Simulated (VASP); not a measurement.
These are PBE GGA, VASP's PBE PAW potentials (set 64) (plane waves; VASP) values and carry that method's errors.

The input files of a VASP run:

**KPOINTS**
```
Automatic mesh
0
Gamma
6 6 1
0 0 0
```

INCAR:
```
# general
SYSTEM   =  Ge, (111) planes slid
PREC     =  Normal
ENCUT    =  400   # plane-wave cut-off (eV)
LREAL    =  Auto
LASPH    =  .TRUE.   # aspherical one-centre terms
SYMPREC  =  1E-4

# electronic loop
EDIFF    =  1E-5
NELM     =  100   # most electronic steps
NELMIN   =  4
ALGO     =  Normal   # blocked Davidson
LMAXMIX  =  4

# smearing
ISMEAR   =  0   # Gaussian
SIGMA    =  0.05   # width (eV)

# functional
GGA      =  PE

# ions
IBRION   =  2   # conjugate gradients
NSW      =  0   # most ionic steps
ISIF     =  2   # forces and stress, cell fixed
EDIFFG   =  -0.03   # ionic stop

# output
LWAVE    =  .TRUE.
LCHARG   =  .FALSE.
```

**POSCAR**
```
Ge, (111) planes slid
1
    4.0008100000     0.0000000000     0.0000000000
   -2.0004050000     3.4648030000     0.0000000000
    1.7503540000     1.0105680000    19.5998870000
Ge
12
Direct
 -0.0000580000  -0.0000290000   0.0001000000
 -0.0729750000  -0.0364870000   0.1251000000
  0.5693860000   0.2846930000   0.1667670000
  0.4964690000   0.2482350000   0.2917670000
  0.1388310000   0.5694150000   0.3334330000
  0.0659140000   0.5329570000   0.4584330000
 -0.2917250000  -0.1458620000   0.5001000000
 -0.3646420000  -0.1823210000   0.6251000000
  0.2777190000   0.1388600000   0.6667670000
  0.2048030000   0.1024010000   0.7917670000
 -0.1528360000   0.4235820000   0.8334330000
 -0.2257530000   0.3871240000   0.9584330000
```

POTCAR, in this order: Ge (PBE.64 set). Program: vasp_std.

What VASP printed:

### OUTCAR
```
 ion  position               nearest neighbor table
   1  1.000  1.000  0.000-  12 2.33  12 2.33   2 2.45  12 2.72
   2  0.927  0.964  0.125-   1 2.45   3 2.45   3 2.45   3 2.45
   3  0.569  0.285  0.167-   4 2.45   2 2.45   2 2.45   2 2.45
   4  0.496  0.248  0.292-   5 2.45   5 2.45   5 2.45   3 2.45
   5  0.139  0.569  0.333-   4 2.45   4 2.45   4 2.45   6 2.45
   6  0.066  0.533  0.458-   5 2.45   7 2.45   7 2.45   7 2.45
   7  0.708  0.854  0.500-   8 2.45   6 2.45   6 2.45   6 2.45
   8  0.635  0.818  0.625-   7 2.45   9 2.45   9 2.45   9 2.45
   9  0.278  0.139  0.667-  10 2.45   8 2.45   8 2.45   8 2.45
  10  0.205  0.102  0.792-  11 2.45  11 2.45  11 2.45   9 2.45
  11  0.847  0.424  0.833-  10 2.45  10 2.45  10 2.45  12 2.45
  12  0.774  0.387  0.958-   1 2.33   1 2.33  11 2.45   1 2.72
  LATTYP: Found a base centered monoclinic cell.
 ALAT       =     6.9296061436
 B/A-ratio  =     0.5773502612
 C/A-ratio  =     2.8434257980
 COS(beta)  =    -0.1025757919
 Subroutine PRICEL returns:
 Original cell was already a primitive cell.
 Subroutine GETGRP returns: Found  4 space group operations
The static configuration has the point symmetry C_1h.
 The point group associated with its full space group is C_2h.
The dynamic configuration has the point symmetry C_1h.
 Subroutine INISYM returns: Found  4 space group operations
...
```

### OSZICAR
```
       N       E                     dE             d eps       ncg     rms          rms(c)
DAV:   1     0.160013239491E+03    0.16001E+03   -0.15338E+04   806   0.103E+03
DAV:   2    -0.391546385798E+02   -0.19917E+03   -0.19062E+03  1005   0.163E+02
DAV:   3    -0.533986194737E+02   -0.14244E+02   -0.13989E+02  1028   0.448E+01
DAV:   4    -0.536884753379E+02   -0.28986E+00   -0.28762E+00   977   0.646E+00
DAV:   5    -0.536949399972E+02   -0.64647E-02   -0.64596E-02   985   0.836E-01    0.756E+00
DAV:   6    -0.533115695983E+02    0.38337E+00   -0.18749E-01   953   0.174E+00    0.464E+00
DAV:   7    -0.531361244396E+02    0.17545E+00   -0.41166E-01   925   0.268E+00    0.334E-01
DAV:   8    -0.531400133858E+02   -0.38889E-02   -0.13765E-02   984   0.589E-01    0.199E-01
DAV:   9    -0.531433985717E+02   -0.33852E-02   -0.63648E-03   890   0.327E-01    0.488E-02
DAV:  10    -0.531436971886E+02   -0.29862E-03   -0.25748E-04   997   0.980E-02    0.279E-02
DAV:  11    -0.531438267093E+02   -0.12952E-03   -0.24033E-04   932   0.737E-02    0.870E-03
DAV:  12    -0.531438404505E+02   -0.13741E-04   -0.25845E-05   810   0.247E-02    0.349E-03
DAV:  13    -0.531438421940E+02   -0.17435E-05   -0.24294E-06   550   0.785E-03
   1 F= -.53143842E+02 E0= -.53143352E+02  d E =-.980064E-03
```

OUTCAR:
```
------------------------ aborting loop because EDIFF is reached ----------------------------------------
  FORCE on cell =-STRESS in cart. coord.  units (eV):
  Direction    XX          YY          ZZ          XY          YZ          ZX
  --------------------------------------------------------------------------------------
  Total        7.4185120      9.4876454      7.6206462     -1.7919223      0.9276721      1.6067750
  in kB       43.7469065     55.9485693     44.9388902    -10.5669517      5.4704752      9.4751393
  external PRESSURE =      48.2114553 kB  Pullay stress =       0.0000000 kB
  volume of cell :      271.69
      direct lattice vectors                 reciprocal lattice vectors
     4.000810000  0.000000000  0.000000000     0.249949385  0.144308349 -0.029762075
    -2.000405000  3.464803000  0.000000000     0.000000000  0.288616698 -0.014881045
     1.750354000  1.010568000 19.599887000     0.000000000  0.000000000  0.051020702
 POSITION                                       TOTAL-FORCE (eV/Angst)
 -----------------------------------------------------------------------------------
      2.00041      3.46480      0.00196         1.838049      1.061198      0.496666
      2.00040      3.46480      2.45195         0.001648      0.000952      0.089872
      2.00041      1.15493      3.26861         0.002902      0.001675      0.010239
      2.00040      1.15494      5.71860         0.001353      0.000781     -0.010021
      0.00000      2.30987      6.53525         0.012112      0.006993     -0.015294
     -0.00000      2.30987      8.98523         0.018094      0.010447      0.002701
      2.00040      3.46480      9.80190        -0.018094     -0.010447     -0.002701
      2.00040      3.46480     12.25189        -0.012112     -0.006993      0.015294
      2.00040      1.15494     13.06856        -0.001353     -0.000781      0.010021
      2.00041      1.15493     15.51854        -0.002902     -0.001675     -0.010239
      4.00081      2.30987     16.33519        -0.001648     -0.000952     -0.089872
      4.00081      2.30987     18.78518        -1.838049     -1.061198     -0.496666
 -----------------------------------------------------------------------------------
    total drift:                                0.000061     -0.000552     -0.003105
  FREE ENERGIE OF THE ION-ELECTRON SYSTEM (eV)
  ---------------------------------------------------
  free  energy   TOTEN  =       -53.1438421940 eV

  energy  without entropy=      -53.1428621302  energy(sigma->0) =      -53.14335216
```
(Selected blocks of OUTCAR.)

The cell is a supercell, built from Ge (diamond).
